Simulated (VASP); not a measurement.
## 2 units of BaHfO3 (001), HfO2 faces on Al(100): relaxation and electronic structure

How does 2 units of BaHfO3 (001), HfO2 faces on Al(100) behave as a surface?

Calculated with VASP 6.6.1; PBEsol; plane waves and PAW (Al, Hf, O, Ba_sv).

### Step 1. Set-up

The cell holds 21 atoms: 8 Al, 3 Hf, 8 O and 2 Ba. Cell: a = 4.170 Å, b = 4.170 Å, c = 34.275 Å, α = 90.0°, β = 90.0°, γ = 90.0°. Vacuum lies along c.

### Step 2. Surface relaxation

All atoms relax at the fixed cell.

Contents of INCAR:

```
SYSTEM = Ba2Hf3Al8O8
PREC = Normal
ENCUT = 400
EDIFF = 1E-05
NELM = 120
ISMEAR = -1
SIGMA = 0.1
LREAL = Auto
ALGO = Fast
GGA = PS
NBANDS = 73
LORBIT = 11
LWAVE = .FALSE.
LCHARG = .FALSE.
KPAR = 4
IBRION = 2
NSW = 40
ISIF = 2
EDIFFG = -0.03
POTIM = 0.4
MAXMIX = 40
IDIPOL = 3
LDIPOL = .TRUE.
DIPOL = 0.5 0.5 0.514
```

Contents of POSCAR:

```
Ba2Hf3Al8O8
1.0
    4.1700000000      0.0000000000      0.0000000000
    0.0000000000      4.1700000000      0.0000000000
    0.0000000000      0.0000000000     34.2747367139
Al Hf O Ba
8 3 8 2
Direct
    0.0000000000      0.5000000000      0.2625840740
    0.5000000000      0.0000000000      0.2625840740
    0.0000000000      0.0000000000      0.3203013830
    0.5000000000      0.5000000000      0.3203013830
    0.0000000000      0.5000000000      0.3780186920
    0.5000000000      0.0000000000      0.3780186920
    0.0000000000      0.0000000000      0.4357360011
    0.5000000000      0.5000000000      0.4357360011
    0.5000000000      0.0000000000      0.4940880175
    0.5000000000      0.0000000000      0.6157519718
    0.5000000000      0.0000000000      0.7374159260
    0.0000000000      0.0000000000      0.4940880175
    0.5000000000      0.5000000000      0.4940880175
    0.5000000000      0.0000000000      0.5549199946
    0.0000000000      0.0000000000      0.6157519718
    0.5000000000      0.5000000000      0.6157519718
    0.5000000000      0.0000000000      0.6765839489
    0.0000000000      0.0000000000      0.7374159260
    0.5000000000      0.5000000000      0.7374159260
    0.0000000000      0.5000000000      0.5549199946
    0.0000000000      0.5000000000      0.6765839489
```

Contents of KPOINTS:

```
Automatic mesh
0
Gamma
8 8 1
0 0 0
```

The projector-augmented-wave data sets are Al, Hf, O and Ba_sv (PBE family, release 64).

Launch:

```sh
> mpirun -np 4 vasp_std
```

Planned after this: vacuum level and density of states; the slab in a field, field -0.1; the slab in a field, field 0.1; putting the energies together; slab, other settings: ENCUT = 700 and MAXMIX = 5.

Before running: what should come out for the work function of the clean slab?

The work function is 2.56 eV at the upper face and 4.44 eV at the lower. The atom that ends on top (O) moved inwards by 0.07 Å, counted from the mean of all atoms. Spin-orbit coupling is left out, which matters for the heavy elements here.

```
work function of the clean slab                  : 2.56 eV
polarisability per area of the slab or monolayer : 1.40 Å
```

The cell in the plane was kept as given and was not relaxed here.

Measured cost of this study's runs, whether or not they are used above (VASP, PBEsol, Ba2Hf3Al8O8, 21 atoms, k-mesh 8×8×1), all on 4 MPI ranks of Intel Xeon 6975P-C (Granite Rapids), shared host:

| run | cutoff | runs | wall time |
| --- | --- | --- | --- |
| relaxation of atoms | 400 eV | 1 | 13 min |
| SCF and DOS | 400 eV | 1 | 3.2 min |
| SCF | 400 eV | 2 | 2.3 min each |
| SCF | 700 eV | 1 | 6.8 min |

[Lines on the potential files, build, host, timing and source positions are cut from VASP's logs without a mark.]

[Logs are printed without paths, hosts, clocks, repeated set-up lines and the standing remarks that a program may print on its own settings, such as how far it seeks lower states.]

[Hosts, paths, dates, database ids (printed as entryN), source tags and the programs' standing remarks are cut or masked in the printed files.]

[Runs that stopped without an error message from VASP are left out.]

[In band tables of VASP the shares of atoms and orbitals are scaled to a sum of 1 inside the atoms' spheres.]
